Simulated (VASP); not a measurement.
Here is the system:

```
Al
1.0
    0.00000     2.00578     2.00578
    2.00578     0.00000     2.00578
    2.00578     2.00578     0.00000
Al
1
Direct
  0.00000   0.00000   0.00000
```

Computed with PBEsol GGA, VASP's PBE PAW potentials (set 64) (plane waves; VASP 6.6.1). Numerical set-up: 480 eV cut-off, 18×18×18 Γ-centred mesh, first-order Methfessel-Paxton smearing of 0.10 eV, potentials Al.

Each row applies one change to this cell, which was relaxed at other settings and keeps the small stress of the first row; at a fixed cut-off the stress holds a Pulay part, so it need not integrate to ΔE exactly. The k-mesh is not converged for Al's Fermi surface at this smearing, and its noise is as large as the effect at small strains: at ±0.5 % σzz even moves the wrong way, which is an artefact and no instability of Al. The rows at larger strain carry this noise too, so they give the trend only roughly and their last digits belong to this mesh. Stress is in GPa, positive when the cell is compressed.

| change | ΔE (meV/atom) | σxx | σyy | σzz | largest shear component, with its sign (GPa) | largest force (eV/Å) |
|---|---|---|---|---|---|---|
| none | 0.0 | 0.27 | 0.27 | 0.27 | 0.00 | 0.000 |
| uniaxial strain of +0.5 % along z | -0.2 | -0.34 | -0.34 | 0.29 | 0.00 | 0.000 |
| uniaxial strain of -0.5 % along z | 0.1 | 0.93 | 0.93 | 0.19 | 0.00 | 0.000 |
| uniaxial strain of +1.0 % along z | -0.4 | -0.74 | -0.74 | -0.15 | 0.00 | 0.000 |
| uniaxial strain of -1.0 % along z | 0.1 | 1.43 | 1.43 | 0.49 | 0.00 | 0.000 |
| uniaxial strain of +1.5 % along z | -0.2 | -0.96 | -0.96 | -0.94 | 0.00 | 0.000 |
| uniaxial strain of -1.5 % along z | 0.5 | 1.67 | 1.67 | 1.37 | 0.00 | 0.000 |
| uniaxial strain of +2.0 % along z | 0.5 | -1.32 | -1.32 | -1.39 | 0.00 | 0.000 |
| uniaxial strain of -2.0 % along z | 1.5 | 1.77 | 1.77 | 2.50 | 0.00 | 0.000 |
| uniaxial strain of +2.5 % along z | 1.2 | -1.76 | -1.76 | -1.60 | 0.00 | 0.000 |
| uniaxial strain of -2.5 % along z | ___ | ___ | ___ | ___ | ___ | ___ |
| uniaxial strain of +3.0 % along z | 2.0 | -2.09 | -2.09 | -1.97 | 0.00 | 0.000 |
| uniaxial strain of -3.0 % along z | ___ | ___ | ___ | ___ | ___ | ___ |

Problem. Complete the blanks.

Solution. 
- uniaxial strain of -2.5 % along z, ΔE (meV/atom): 3.0
- uniaxial strain of -2.5 % along z, σxx: 1.94
- uniaxial strain of -2.5 % along z, σyy: 1.94
- uniaxial strain of -2.5 % along z, σzz: 3.55
- uniaxial strain of -2.5 % along z, largest shear component, with its sign (GPa): 0.00
- uniaxial strain of -2.5 % along z, largest force (eV/Å): 0.000
- uniaxial strain of -3.0 % along z, ΔE (meV/atom): 5.1
- uniaxial strain of -3.0 % along z, σxx: 2.25
- uniaxial strain of -3.0 % along z, σyy: 2.25
- uniaxial strain of -3.0 % along z, σzz: 4.44
- uniaxial strain of -3.0 % along z, largest shear component, with its sign (GPa): 0.00
- uniaxial strain of -3.0 % along z, largest force (eV/Å): 0.000

Failed runs are left out, and for metals the shear rows, which the mesh's noise covers.

The compound is Al in the fcc structure.
